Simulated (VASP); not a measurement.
All values below come from PBE GGA, VASP's PBE PAW potentials (set 64) (plane waves; VASP).

VASP ran on this input.

### INCAR
```
# general
SYSTEM =NbC
PREC   =Accurate
ENCUT  =520   # plane-wave cut-off (eV)
LREAL  =.False.   # projection in real space or not
LASPH  =.True.

# electronic loop
EDIFF  =1E-6
NELM   =100   # most electronic steps
ALGO   =Normal
LMAXMIX=4

# smearing
ISMEAR =1   # Methfessel-Paxton
SIGMA  =0.1

# functional
GGA    =PE

# ions
ISIF   =2   # forces and stress, cell fixed

# output
LWAVE  =.False.
LCHARG =.False.
```

### POSCAR
```
NbC
1
    0.0000000000     2.2350000000     2.2350000000
    2.2350000000     0.0000000000     2.2350000000
    2.2350000000     2.2350000000     0.0000000000
Nb C
1 1
Direct
  0.0000000000   0.0000000000   0.0000000000
  0.5000000000   0.5000000000   0.5000000000
```

File KPOINTS:
```
K-points
0
gamma
  13 13 13
0 0 0
```

POTCAR, in this order: Nb_sv C (PBE.64 set). Program: vasp_std.

Question: Estimate the energy per atom (σ→0), pressure, band gap (on the k-mesh).

Answer: 
| Item | Value |
|---|---|
| energy per atom (σ→0) | -10273 meV/atom |
| band gap (on the k-mesh) | none (metal, semimetal or under 0.01 eV) |
| pressure | 2.51 GPa |

OSZICAR:
```
...
DAV:   7    -0.205496231747E+02    0.12664E+00   -0.76193E-01  2860   0.933E+00    0.233E+00
DAV:   8    -0.205466874782E+02    0.29357E-02   -0.11040E-01  3024   0.396E+00    0.670E-01
DAV:   9    -0.205446882457E+02    0.19992E-02   -0.15342E-02  2820   0.126E+00    0.315E-01
DAV:  10    -0.205450990058E+02   -0.41076E-03   -0.11727E-03  3172   0.445E-01    0.762E-02
DAV:  11    -0.205450609893E+02    0.38017E-04   -0.24811E-04  2668   0.121E-01    0.211E-02
DAV:  12    -0.205450617340E+02   -0.74468E-06   -0.17390E-05  3192   0.535E-02    0.577E-03
DAV:  13    -0.205450613745E+02    0.35943E-06   -0.43489E-07  1700   0.871E-03
   1 F= -.20545061E+02 E0= -.20545212E+02  d E =0.452596E-03
```

The compound is NbC in the rock salt structure. The cell was not relaxed at this level. The electron count is odd and the run is not spin-polarised, which forces a metal.
